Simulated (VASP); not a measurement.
Computed with PBE GGA, VASP's PBE PAW potentials (set 64) (plane waves; VASP).

VASP ran on this input.

POSCAR:
```
Ga31As32C
1
   11.5222104216     0.0000000000     0.0000000000
    0.0000000000    11.5222104216     0.0000000000
    0.0000000000     0.0000000000    11.5222104216
Ga As C
31 32 1
Direct
  0.4998999114   0.9995881602   0.9996697467
  0.7499516995   0.2496508525   0.0017081893
  0.7498380612   0.0014599688   0.2498519761
  0.9999604686   0.9999026278   0.9999758331
  0.2498631753   0.2497014988   0.9979568139
  0.4999541187   0.4998775581   0.9999374892
  0.7500682070   0.7499229005   0.9984260329
  0.2497370553   0.9978889113   0.2497631147
  0.4981010940   0.2557263702   0.2557862128
  0.7439507281   0.5015698352   0.2559703457
  0.4999902299   0.9998055539   0.4999268660
  0.7437541416   0.2560624446   0.5017718483
  0.7502968400   0.9980151606   0.7500751917
  0.9997754521   0.4998457566   0.9996051517
  0.2498171767   0.7496964237   0.0014219672
  0.9980118366   0.2497337667   0.2498942507
  0.2557234213   0.4980850509   0.2557174349
  0.5015406046   0.7437847436   0.2558730642
  0.9997484203   0.9999440899   0.4998592888
  0.2560671539   0.2557756961   0.4981456204
  0.7440483945   0.7439234157   0.4982916746
  0.2499279743   0.0013968189   0.7498775418
  0.5018620228   0.2557540664   0.7439401595
  0.7439370156   0.4982208233   0.7439867670
  0.0015490325   0.7497044560   0.2496438784
  0.9999943170   0.4998622787   0.4999433056
  0.2558317830   0.7438753379   0.5015157714
  0.0017549813   0.2495810143   0.7498171259
  0.2560578180   0.5014900197   0.7437498923
  0.4984099443   0.7438644712   0.7438591311
  0.9984887119   0.7498208610   0.7501193797
  0.6233643254   0.1283148200   0.1284955563
  0.8711507390   0.3763729646   0.1285022413
  0.8708380976   0.1285710013   0.3765537628
  0.1251865809   0.1251795572   0.1251834745
  0.3746315170   0.3746316093   0.1248208948
  0.6251134865   0.6251290533   0.1249017325
  0.8747389842   0.8747402538   0.1251865156
  0.3746516838   0.1247150719   0.3746035510
  0.6079747872   0.3915809733   0.3916385614
  0.8750682957   0.6250685626   0.3747625342
  0.6253410173   0.1246942871   0.6252472662
  0.8749883462   0.3746501595   0.6251690579
  0.8747718861   0.1251376735   0.8747198719
  0.1284601429   0.6233238267   0.1282818480
  0.3763231789   0.8709594863   0.1283918973
  0.1248717803   0.3745756508   0.3747131973
  0.3915432831   0.6078665865   0.3916322693
  0.6250517669   0.8748915541   0.3748048446
  0.1287517659   0.1283635686   0.6233243620
  0.3918830531   0.3914934730   0.6080656340
  0.6081079968   0.6078934687   0.6079761361
  0.8714931068   0.8710589349   0.6235229760
  0.3764851073   0.1283776819   0.8710499995
  0.6252160264   0.3746490596   0.8749820012
  0.8712090747   0.6234964443   0.8712463364
  0.1283412928   0.8710883754   0.3763443884
  0.1249080701   0.6251301677   0.6250905340
  0.3748644918   0.8749311207   0.6250380805
  0.1286505977   0.3763830831   0.8709409297
  0.3748778262   0.6250787101   0.8749227276
  0.6235824756   0.8709992930   0.8712089507
  0.1251755780   0.8747340427   0.8747238074
  0.4999118465   0.4999135510   0.4998139941
```

File KPOINTS:
```
kpoints
0
G
1 1 1
```

### INCAR
```
ALGO = Fast
EDIFF = 1E-6
ENCUT = 400
GGA = PE
ISMEAR = 0
ISPIN = 2
ISYM = 0
LASPH = .TRUE.
LCHARG = .FALSE.
LHYPERFINE = .TRUE.
LMAXMIX = 4
LORBIT = 11
LREAL = Auto
LWAVE = .TRUE.
MAGMOM = 64*0.0156
NELECT = 259.0
NELM = 100
NELMIN = 4
NUPDOWN = 1
PREC = Normal
SIGMA = 0.05
SYSTEM = Ga31As32C
```

POTCAR, in this order: Ga As C (PBE.64 set). Program: vasp_gam. Read from the step before: WAVECAR.

The run wrote:

**OUTCAR**
```
 ion  position               nearest neighbor table
   1  0.500  1.000  1.000-  62 2.53  54 2.53  46 2.53  32 2.54
   2  0.750  0.250  0.002-  32 2.49  33 2.49  44 2.50  55 2.50
   3  0.750  0.001  0.250-  32 2.49  34 2.49  38 2.50  49 2.50
   4  1.000  1.000  1.000-  38 2.50  63 2.50  44 2.50  35 2.50
   5  0.250  0.250  0.998-  54 2.49  60 2.49  35 2.50  36 2.51
   6  0.500  0.500  1.000-  61 2.50  37 2.50  55 2.50  36 2.50
   7  0.750  0.750  0.998-  56 2.49  62 2.49  37 2.50  38 2.50
   8  0.250  0.998  0.250-  57 2.49  46 2.49  35 2.50  39 2.51
   9  0.498  0.256  0.256-  39 2.49  36 2.49  32 2.53  40 2.55
  10  0.744  0.502  0.256-  41 2.49  37 2.49  33 2.53  40 2.55
  11  0.500  1.000  0.500-  49 2.50  59 2.50  42 2.50  39 2.50
  12  0.744  0.256  0.502-  43 2.48  42 2.49  34 2.53  40 2.55
  13  0.750  0.998  0.750-  53 2.49  62 2.49  44 2.50  42 2.50
  14  1.000  0.500  1.000-  56 2.53  45 2.53  33 2.53  60 2.54
  15  0.250  0.750  0.001-  45 2.49  46 2.49  61 2.50  63 2.50
  16  0.998  0.250  0.250-  33 2.49  34 2.50  35 2.50  47 2.50
  17  0.256  0.498  0.256-  36 2.49  47 2.49  45 2.53  48 2.55
  18  0.502  0.744  0.256-  37 2.48  49 2.49  46 2.53  48 2.55
  19  1.000  1.000  0.500-  53 2.53  34 2.53  50 2.53  57 2.53
  20  0.256  0.256  0.498-  39 2.48  47 2.49  50 2.53  51 2.55
  21  0.744  0.744  0.498-  41 2.49  49 2.49  53 2.53  52 2.55
  22  0.250  0.001  0.750-  50 2.49  54 2.49  59 2.50  63 2.50
  23  0.502  0.256  0.744-  42 2.48  55 2.49  54 2.53  51 2.55
  24  0.744  0.498  0.744-  55 2.49  43 2.49  56 2.53  52 2.55
  25  0.002  0.750  0.250-  45 2.49  57 2.49  41 2.50  38 2.50
  26  1.000  0.500  0.500-  41 2.50  58 2.50  47 2.50  43 2.50
  27  0.256  0.744  0.502-  58 2.48  59 2.49  57 2.53  48 2.55
  28  0.002  0.250  0.750-  50 2.49  60 2.49  44 2.50  43 2.50
  29  0.256  0.501  0.744-  58 2.49  61 2.49  60 2.53  51 2.55
  30  0.498  0.744  0.744-  61 2.49  59 2.49  62 2.53  52 2.55
  31  0.998  0.750  0.750-  56 2.49  53 2.49  58 2.50  63 2.50
  32  0.623  0.128  0.128-   3 2.49   2 2.49   9 2.53   1 2.54
  33  0.871  0.376  0.129-   2 2.49  16 2.49  10 2.53  14 2.53
  34  0.871  0.129  0.377-   3 2.49  16 2.50  12 2.53  19 2.53
  35  0.125  0.125  0.125-   4 2.50   8 2.50   5 2.50  16 2.50
  36  0.375  0.375  0.125-  17 2.49   9 2.49   6 2.50   5 2.51
  37  0.625  0.625  0.125-  18 2.48  10 2.49   6 2.50   7 2.50
  38  0.875  0.875  0.125-   4 2.50   7 2.50   3 2.50  25 2.50
  39  0.375  0.125  0.375-  20 2.48   9 2.49  11 2.50   8 2.51
...
```

### OSZICAR
```
       N       E                     dE             d eps       ncg     rms          rms(c)
DAV:   1    -0.256464155401E+03   -0.25646E+03   -0.11931E-05   800   0.711E-03    0.260E-03
RMM:   2    -0.256464154696E+03    0.70526E-06   -0.30704E-06   451   0.310E-03    0.111E-03
RMM:   3    -0.256464154590E+03    0.10625E-06   -0.22102E-06   524   0.181E-03    0.566E-04
RMM:   4    -0.256464154610E+03   -0.19740E-07   -0.27973E-07   387   0.860E-04
   1 F= -.25646415E+03 E0= -.25646402E+03  d E =-.279155E-03  mag=     1.0000
```

OUTCAR:
```
------------------------ aborting loop because EDIFF is reached ----------------------------------------
  FORCE on cell =-STRESS in cart. coord.  units (eV):
  Direction    XX          YY          ZZ          XY          YZ          ZX
  --------------------------------------------------------------------------------------
  Total       20.1497113     20.1297256     20.1598646     -0.0000410      0.0001362     -0.0325821
  in kB       21.1043512     21.0834185     21.1149855     -0.0000430      0.0001427     -0.0341258
  external PRESSURE =      21.1009184 kB  Pullay stress =       0.0000000 kB
  volume of cell :     1529.70
      direct lattice vectors                 reciprocal lattice vectors
    11.522210422  0.000000000  0.000000000     0.086788903  0.000000000  0.000000000
     0.000000000 11.522210422  0.000000000     0.000000000  0.086788903  0.000000000
     0.000000000  0.000000000 11.522210422     0.000000000  0.000000000  0.086788903
 POSITION                                       TOTAL-FORCE (eV/Angst)
 -----------------------------------------------------------------------------------
      5.75995     11.51747     11.51841        -0.002383     -0.004530      0.000538
      8.64110      2.87653      0.01968         0.002841     -0.002407     -0.007801
      8.63979      0.01682      2.87885         0.003003     -0.003696     -0.002564
     11.52175     11.52109     11.52193         0.001877      0.007638      0.001236
      2.87898      2.87711     11.49867        -0.003560     -0.000285      0.001191
      5.76058      5.75969     11.52149        -0.000122     -0.007206      0.000434
      8.64244      8.64077     11.50407         0.005730      0.008963      0.000989
      2.87752     11.49789      2.87782        -0.002609      0.002229     -0.004689
      5.73923      2.94653      2.94722        -0.014566     -0.001307      0.000708
      8.57196      5.77919      2.94934        -0.004264      0.009695      0.000843
      5.76099     11.51997      5.76026        -0.000525      0.015799     -0.000834
      8.56969      2.95041      5.78152         0.005141     -0.008864      0.004169
      8.64508     11.49934      8.64252         0.001160     -0.002246      0.007297
     11.51962      5.75933     11.51766         0.000025     -0.011241     -0.003090
      2.87845      8.63816      0.01638        -0.008818      0.010198     -0.008989
     11.49930      2.87749      2.87933        -0.004059     -0.004956     -0.003357
      2.94650      5.73904      2.94643        -0.003632     -0.015963      0.001467
      5.77886      8.57004      2.94822         0.001482      0.002341      0.008890
     11.51931     11.52157      5.75948        -0.001469     -0.002920     -0.003068
      2.95046      2.94710      5.73974        -0.002704      0.003954     -0.014564
      8.57308      8.57164      5.74142        -0.006525     -0.000302     -0.010383
      2.87972      0.01609      8.64025        -0.005773     -0.006236      0.003079
      5.78256      2.94685      8.57184         0.012141      0.000720     -0.002807
      8.57180      5.74061      8.57237         0.006719     -0.015390     -0.006067
      0.01785      8.63825      2.87645        -0.002544      0.009287     -0.007876
     11.52214      5.75952      5.76045        -0.001028     -0.007813      0.000153
      2.94775      8.57109      5.77857         0.005761      0.008104      0.005445
      0.02022      2.87572      8.63955        -0.003758     -0.001439      0.002085
      2.95035      5.77827      8.56964         0.006263      0.018979      0.001138
      5.74278      8.57096      8.57090        -0.012081     -0.007187     -0.008058
     11.50480      8.63959      8.64303        -0.000777      0.010072      0.006937
      7.18253      1.47847      1.48055        -0.005935      0.000053     -0.001958
     10.03758      4.33665      1.48063         0.006943     -0.002828      0.000441
     10.03398      1.48142      4.33873         0.010586      0.009096     -0.004887
      1.44243      1.44235      1.44239        -0.009804     -0.011062     -0.008074
      4.31658      4.31658      1.43821         0.002387     -0.003439     -0.014454
      7.20269      7.20287      1.43914         0.014209     -0.001434     -0.000607
     10.07893     10.07894      1.44243         0.007111      0.002979     -0.004660
      4.31682      1.43699      4.31626         0.004808     -0.012709      0.001745
      7.00521      4.51188      4.51254         0.010381      0.010500      0.000258
     10.08272      7.20217      4.31809        -0.000972      0.005666     -0.006738
      7.20531      1.43675      7.20423        -0.003463     -0.003175      0.000233
     10.08180      4.31680      7.20333         0.014088      0.004651      0.008939
     10.07931      1.44186     10.07871         0.011630     -0.009250      0.011875
      1.48014      7.18207      1.47809         0.002292     -0.011125      0.005269
      4.33607     10.03538      1.47936         0.003651      0.006550      0.007075
      1.43880      4.31594      4.31752        -0.009746      0.000743     -0.002104
      4.51144      7.00397      4.51247         0.008314      0.019094      0.000044
      7.20198     10.08068      4.31858         0.013617     -0.000099     -0.013541
      1.48350      1.47903      7.18207        -0.004057     -0.000292     -0.008346
      4.51536      4.51087      7.00626        -0.003672      0.011977      0.005216
      7.00675      7.00428      7.00523         0.002566      0.011389      0.000008
     10.04153     10.03652      7.18436        -0.002153     -0.000156     -0.001168
      4.33794      1.47919     10.03642        -0.004840      0.002634      0.005138
      7.20387      4.31679     10.08173         0.002488     -0.000749      0.018559
     10.03825      7.18406     10.03868        -0.001390     -0.006478     -0.000159
      1.47878     10.03686      4.33632         0.001089      0.001832     -0.005003
      1.43922      7.20288      7.20242         0.002778     -0.002555      0.013591
      4.31927     10.08114      7.20182        -0.015723     -0.004502      0.011421
      1.48234      4.33677     10.03516        -0.006338     -0.006055      0.005440
      4.31942      7.20229     10.08104        -0.013580      0.001208     -0.000403
      7.18505     10.03584     10.03825        -0.001767     -0.000789      0.000555
      1.44230     10.07887     10.07875        -0.001640      0.000951      0.011474
      5.76009      5.76011      5.75896        -0.004805     -0.016618      0.002370
 -----------------------------------------------------------------------------------
    total drift:                               -0.034314     -0.086767     -0.078372
  FREE ENERGIE OF THE ION-ELECTRON SYSTEM (eV)
  ---------------------------------------------------
  free  energy   TOTEN  =      -256.4641546096 eV

  energy  without entropy=     -256.4638754543  energy(sigma->0) =     -256.46401503

 total charge

# of ion       s       p       d       tot
------------------------------------------
    1        1.116   1.054   0.112   2.283
    2        1.080   1.134   0.125   2.339
    3        1.080   1.134   0.125   2.339
    4        1.097   1.130   0.124   2.351
    5        1.080   1.133   0.124   2.337
    6        1.098   1.129   0.124   2.351
    7        1.080   1.135   0.125   2.340
    8        1.080   1.133   0.124   2.337
    9        1.082   1.113   0.121   2.316
   10        1.082   1.113   0.121   2.315
   11        1.098   1.130   0.124   2.352
   12        1.082   1.114   0.121   2.318
   13        1.080   1.134   0.125   2.339
   14        1.116   1.055   0.113   2.283
   15        1.080   1.135   0.125   2.340
   16        1.080   1.132   0.124   2.337
   17        1.082   1.113   0.121   2.316
   18        1.082   1.113   0.121   2.316
   19        1.116   1.054   0.112   2.283
   20        1.082   1.114   0.121   2.317
...
```
(Selected blocks of OUTCAR.)

**OUTCAR**
```
 val. band max:        2.8589863471   @ k =   0.0000   0.0000   0.0000

 cond. band min:       2.9155879500   @ k =   0.0000   0.0000   0.0000


 Fermi energy:         2.9669098622

 spin component 1

 k-point     1 :       0.0000    0.0000    0.0000
  band No.  band energies     occupation
      1     -10.8878      1.00000
      2      -9.7946      1.00000
      3      -9.1616      1.00000
      4      -9.1614      1.00000
      5      -9.1609      1.00000
      6      -9.1161      1.00000
      7      -9.1160      1.00000
      8      -8.8841      1.00000
      9      -8.6356      1.00000
     10      -8.6353      1.00000
     11      -8.6351      1.00000
     12      -8.5446      1.00000
     13      -8.5441      1.00000
     14      -8.5435      1.00000
     15      -8.5358      1.00000
     16      -8.5356      1.00000
     17      -8.5354      1.00000
     18      -8.4832      1.00000
     19      -8.4823      1.00000
     20      -8.4500      1.00000
     21      -8.4499      1.00000
     22      -8.4486      1.00000
     23      -8.4299      1.00000
     24      -7.9038      1.00000
     25      -7.9024      1.00000
     26      -7.9023      1.00000
     27      -7.7617      1.00000
     28      -7.7616      1.00000
     29      -7.7600      1.00000
     30      -7.7503      1.00000
     31      -7.7502      1.00000
     32      -7.7493      1.00000
     33      -6.1420      1.00000
     34      -4.2050      1.00000
     35      -4.2047      1.00000
     36      -4.1132      1.00000
     37      -4.0513      1.00000
     38      -4.0510      1.00000
     39      -4.0507      1.00000
     40      -4.0223      1.00000
     41      -4.0213      1.00000
     42      -4.0210      1.00000
     43      -3.9778      1.00000
     44      -3.9762      1.00000
     45      -3.9759      1.00000
     46      -3.4913      1.00000
     47      -3.3233      1.00000
     48      -3.3226      1.00000
     49      -3.3223      1.00000
...
```

At this cut-off the stress carries a Pulay error, which pulls relaxed volumes low. The cell is charged, with a uniform compensating background.  The supercell is sampled at Γ alone, which is coarse: total energies, pressure and levels can be off, energies of defects by several tenths of an eV.

The cell is a supercell with a defect, built from GaAs (zinc blende): C_Ga, charge -2. Carbon on a gallium site is a donor, so the extra electrons fill conduction-band-like states spread over the cell. This is no bound charge state of the defect, and the printed "val. band max" is the highest filled of these states, not the valence band edge of GaAs.
